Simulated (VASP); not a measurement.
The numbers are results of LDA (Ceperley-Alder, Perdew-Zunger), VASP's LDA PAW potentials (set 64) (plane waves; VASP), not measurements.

Input for VASP

KPOINTS:
```
kpoints
0
Gamma
 6 6 6
0 0 0
```

**INCAR**
```
ALGO=Normal
EDIFF=1E-8
ENCUT=400
ISMEAR=0
LASPH=.TRUE.
LCHARG=.FALSE.
LEPSILON=.TRUE.
LREAL=.FALSE.
LWAVE=.FALSE.
NELM=100
PREC=Accurate
SIGMA=0.01
SYSTEM=Na2S
```

File POSCAR:
```
Na2S
1
    0.0000000000     3.1833606371     3.1833606371
    3.1833606371     0.0000000000     3.1833606371
    3.1833606371     3.1833606371     0.0000000000
Na S
2 1
Direct
  0.2500000000   0.2500000000   0.2500000000
  0.7500000000   0.7500000000   0.7500000000
  0.0000000000   0.0000000000   0.0000000000
```

POTCAR, in this order: Na_pv S (LDA.64 set). Program: vasp_std.

Output

### OUTCAR
```
 ion  position               nearest neighbor table
   1  0.250  0.250  0.250-   3 2.76   3 2.76   3 2.76   3 2.76
   2  0.750  0.750  0.750-   3 2.76   3 2.76   3 2.76   3 2.76
   3  0.000  0.000  0.000-   2 2.76   2 2.76   2 2.76   1 2.76   2 2.76   1 2.76   1 2.76   1 2.76
  LATTYP: Found a face centered cubic cell.
 ALAT       =     6.3667212742
 Subroutine PRICEL returns:
 Original cell was already a primitive cell.
 Subroutine GETGRP returns: Found 48 space group operations
The static configuration has the point symmetry O_h .
The dynamic configuration has the point symmetry O_h .
 Subroutine INISYM returns: Found 48 space group operations
 Subroutine IBZKPT returns following result:
 Found     16 irreducible k-points:

 Following reciprocal coordinates:
            Coordinates               Weight
  0.000000  0.000000  0.000000      1.000000
  0.166667  0.000000  0.000000      8.000000
  0.333333  0.000000  0.000000      8.000000
  0.500000  0.000000  0.000000      4.000000
  0.166667  0.166667  0.000000      6.000000
  0.333333  0.166667  0.000000     24.000000
  0.500000  0.166667  0.000000     24.000000
 -0.333333  0.166667  0.000000     24.000000
...
```

**OSZICAR**
```
...
RMM:   4    -0.559620049272E+02   -0.51107E-02   -0.60379E-02   847   0.231E+00
RMM:   5    -0.559629416237E+02   -0.93670E-03   -0.36545E-03   856   0.444E-01
RMM:   6    -0.559630084737E+02   -0.66850E-04   -0.36638E-04   863   0.115E-01
RMM:   7    -0.559630149407E+02   -0.64670E-05   -0.65106E-05   874   0.363E-02
RMM:   8    -0.559630146444E+02    0.29628E-06   -0.78479E-07   858   0.859E-03
RMM:   9    -0.559630149817E+02   -0.33735E-06    0.42951E-06   860   0.314E-03
RMM:  10    -0.559630150459E+02   -0.64197E-07    0.14160E-06   852   0.159E-03
RMM:  11    -0.559630155667E+02   -0.52080E-06    0.11634E-05   702   0.103E-03
RMM:  12    -0.559630153678E+02    0.19892E-06    0.11181E-05   565   0.844E-04
RMM:  13    -0.559630154252E+02   -0.57363E-07    0.27087E-06   514   0.810E-04
RMM:  14    -0.559630153797E+02    0.45477E-07   -0.10032E-05   471   0.785E-04
RMM:  15    -0.559630154237E+02   -0.43991E-07    0.38006E-06   427   0.781E-04
 Linear response to external field (no local field effect), progress :
  Direction:   1
       N       E                     dE             d eps       ncg     rms          rms(c)
RMM:   1    -0.487784499980E+00   -0.48778E+00   -0.11181E+00   654   0.663E+00
RMM:   2    -0.612044521694E+00   -0.12426E+00   -0.57065E-02   887   0.129E+00
RMM:   3    -0.612160586532E+00   -0.11606E-03   -0.17030E-03   840   0.233E-01
RMM:   4    -0.612167971744E+00   -0.73852E-05   -0.84644E-05   832   0.548E-02
RMM:   5    -0.612168542031E+00   -0.57029E-06   -0.33378E-06   847   0.104E-02
RMM:   6    -0.612168561497E+00   -0.19466E-07   -0.18258E-07   853   0.269E-03
RMM:   7    -0.612168563582E+00   -0.20848E-08   -0.39982E-08   816   0.758E-04
 Linear response to external field (no local field effect), progress :
  Direction:   2
       N       E                     dE             d eps       ncg     rms          rms(c)
RMM:   1    -0.459764114030E+00   -0.45976E+00   -0.84115E-01   640   0.662E+00
RMM:   2    -0.607250795007E+00   -0.14749E+00   -0.67730E-02   883   0.137E+00
RMM:   3    -0.607325129449E+00   -0.74334E-04   -0.16210E-03   853   0.230E-01
RMM:   4    -0.607333408476E+00   -0.82790E-05   -0.80221E-05   849   0.538E-02
RMM:   5    -0.607333833027E+00   -0.42455E-06   -0.17724E-06   857   0.856E-03
RMM:   6    -0.607333860728E+00   -0.27701E-07   -0.77647E-08   850   0.227E-03
RMM:   7    -0.607333863528E+00   -0.28002E-08   -0.74101E-09   808   0.633E-04
 Linear response to external field (no local field effect), progress :
  Direction:   3
       N       E                     dE             d eps       ncg     rms          rms(c)
RMM:   1    -0.364957327788E+00   -0.36496E+00   -0.85294E-01   634   0.609E+00
RMM:   2    -0.429389975017E+00   -0.64433E-01   -0.39144E-02   870   0.114E+00
RMM:   3    -0.429476934534E+00   -0.86960E-04   -0.10276E-03   810   0.195E-01
RMM:   4    -0.429481450015E+00   -0.45155E-05   -0.48053E-05   809   0.458E-02
RMM:   5    -0.429482054713E+00   -0.60470E-06   -0.28238E-06   831   0.981E-03
RMM:   6    -0.429482070436E+00   -0.15722E-07   -0.12394E-07   828   0.252E-03
RMM:   7    -0.429482074198E+00   -0.37620E-08   -0.12468E-08   783   0.714E-04
 Linear response to external field, progress :
  Direction:   1
       N       E                     dE             d eps       ncg     rms          rms(c)
RMM:   1    -0.442455650616E+00   -0.44246E+00   -0.98695E-01  1207   0.644E+00
RMM:   2    -0.549547758200E+00   -0.10709E+00   -0.53445E-02  1637   0.126E+00    0.148E+00
RMM:   3    -0.488989217727E+00    0.60559E-01   -0.87683E-02  1398   0.114E+00    0.697E-01
RMM:   4    -0.498841722006E+00   -0.98525E-02   -0.76666E-02  1507   0.106E+00    0.221E-01
RMM:   5    -0.513674892520E+00   -0.14833E-01   -0.49860E-03  1529   0.423E-01    0.881E-02
RMM:   6    -0.512994403785E+00    0.68049E-03   -0.25062E-04  1437   0.933E-02    0.551E-02
RMM:   7    -0.512602175785E+00    0.39223E-03   -0.49093E-04  1500   0.810E-02    0.135E-02
RMM:   8    -0.513044071311E+00   -0.44190E-03    0.18356E-05  1394   0.209E-02    0.198E-03
RMM:   9    -0.513023974478E+00    0.20097E-04   -0.65263E-06  1641   0.594E-03    0.253E-03
RMM:  10    -0.513038548478E+00   -0.14574E-04   -0.22792E-06  1456   0.430E-03    0.615E-04
RMM:  11    -0.513033572755E+00    0.49757E-05    0.22004E-06  1439   0.130E-03    0.277E-04
RMM:  12    -0.513031752310E+00    0.18204E-05    0.39992E-07  1606   0.583E-04    0.808E-05
RMM:  13    -0.513031469320E+00    0.28299E-06    0.58836E-07  1128   0.167E-04    0.423E-06
 Linear response to external field, progress :
  Direction:   2
       N       E                     dE             d eps       ncg     rms          rms(c)
RMM:   1    -0.435564573630E+00   -0.43556E+00   -0.91804E-01  1204   0.645E+00
RMM:   2    -0.549559041985E+00   -0.11399E+00   -0.55482E-02  1637   0.127E+00    0.149E+00
RMM:   3    -0.488984664232E+00    0.60574E-01   -0.87577E-02  1400   0.114E+00    0.696E-01
RMM:   4    -0.498916265622E+00   -0.99316E-02   -0.77938E-02  1506   0.107E+00    0.221E-01
RMM:   5    -0.513769097845E+00   -0.14853E-01   -0.51064E-03  1532   0.427E-01    0.901E-02
RMM:   6    -0.513014374804E+00    0.75472E-03   -0.29779E-04  1430   0.976E-02    0.533E-02
RMM:   7    -0.512599820826E+00    0.41455E-03   -0.49854E-04  1520   0.814E-02    0.123E-02
RMM:   8    -0.513051670369E+00   -0.45185E-03   -0.18575E-06  1380   0.207E-02    0.171E-03
RMM:   9    -0.513025311771E+00    0.26359E-04   -0.64982E-08  1613   0.570E-03    0.247E-03
RMM:  10    -0.513039031238E+00   -0.13719E-04   -0.17170E-06  1484   0.386E-03    0.550E-04
RMM:  11    -0.513033697150E+00    0.53341E-05    0.88355E-07  1451   0.112E-03    0.286E-04
RMM:  12    -0.513031596151E+00    0.21010E-05   -0.55972E-07  1578   0.554E-04    0.713E-05
RMM:  13    -0.513031470878E+00    0.12527E-06    0.37756E-07  1110   0.152E-04    0.588E-06
 Linear response to external field, progress :
  Direction:   3
       N       E                     dE             d eps       ncg     rms          rms(c)
RMM:   1    -0.434485724142E+00   -0.43449E+00   -0.90725E-01  1203   0.645E+00
RMM:   2    -0.549559554582E+00   -0.11507E+00   -0.54911E-02  1633   0.127E+00    0.149E+00
RMM:   3    -0.488984848963E+00    0.60575E-01   -0.87545E-02  1399   0.114E+00    0.696E-01
RMM:   4    -0.498918990431E+00   -0.99341E-02   -0.77947E-02  1508   0.107E+00    0.221E-01
RMM:   5    -0.513768611978E+00   -0.14850E-01   -0.51107E-03  1531   0.427E-01    0.902E-02
RMM:   6    -0.513016004387E+00    0.75261E-03   -0.29635E-04  1428   0.975E-02    0.535E-02
RMM:   7    -0.512601088198E+00    0.41492E-03   -0.49715E-04  1521   0.813E-02    0.123E-02
RMM:   8    -0.513051746427E+00   -0.45066E-03   -0.54325E-06  1381   0.206E-02    0.170E-03
RMM:   9    -0.513025180682E+00    0.26566E-04    0.57740E-06  1618   0.568E-03    0.249E-03
RMM:  10    -0.513039151656E+00   -0.13971E-04   -0.30317E-06  1481   0.390E-03    0.555E-04
RMM:  11    -0.513033696934E+00    0.54547E-05    0.12912E-06  1437   0.113E-03    0.285E-04
RMM:  12    -0.513031653426E+00    0.20435E-05   -0.48201E-07  1581   0.558E-04    0.738E-05
RMM:  13    -0.513031514471E+00    0.13896E-06    0.66915E-07  1114   0.152E-04    0.695E-06
```

### OUTCAR
```
------------------------ aborting loop because EDIFF is reached ----------------------------------------

 HEAD OF MICROSCOPIC STATIC DIELECTRIC TENSOR (INDEPENDENT PARTICLE, excluding Hartree and local field effects)
 ------------------------------------------------------
           4.083214     0.000000    -0.000000
          -0.000000     4.083214     0.000000
           0.000000     0.000000     4.083214
 ------------------------------------------------------

 MACROSCOPIC STATIC DIELECTRIC TENSOR (including local field effects in DFT)
 ------------------------------------------------------
           3.614693     0.000000    -0.000000
           0.000000     3.614693     0.000000
          -0.000000     0.000000     3.614693
 ------------------------------------------------------

 PIEZOELECTRIC TENSOR (including local field effects)  for field in x, y, z        (e  Angst)
          XX          YY          ZZ          XY          YZ          ZX
  --------------------------------------------------------------------------------
  x     0.00000     0.00000     0.00000     0.00000     0.00000     0.00000
  y     0.00000     0.00000     0.00000     0.00000     0.00000     0.00000
  z     0.00000     0.00000     0.00000     0.00000     0.00000     0.00000

 PIEZOELECTRIC TENSOR (including local field effects)  for field in x, y, z        (C/m^2)
          XX          YY          ZZ          XY          YZ          ZX
  --------------------------------------------------------------------------------
  x     0.00000     0.00000     0.00000     0.00000     0.00000     0.00000
  y     0.00000     0.00000     0.00000     0.00000     0.00000     0.00000
  z     0.00000     0.00000     0.00000     0.00000     0.00000     0.00000

 BORN EFFECTIVE CHARGES (including local field effects) (in |e|, cummulative output)
 ---------------------------------------------------------------------------------
 ion    1
    1     0.93815     0.00000     0.00000
    2    -0.00000     0.93815     0.00000
    3     0.00000    -0.00000     0.93815
 ion    2
    1     0.93815     0.00000     0.00000
    2    -0.00000     0.93815     0.00000
    3    -0.00000     0.00000     0.93815
 ion    3
    1    -1.87630    -0.00000    -0.00000
    2    -0.00000    -1.87630    -0.00000
    3    -0.00000     0.00000    -1.87630
```
(Selected blocks of OUTCAR.)

The dielectric response may not be converged in the k-mesh; for small gaps it tends to come out too large.

The compound is Na2S in the antifluorite structure. It was relaxed first, which changed the volume by -8 %.
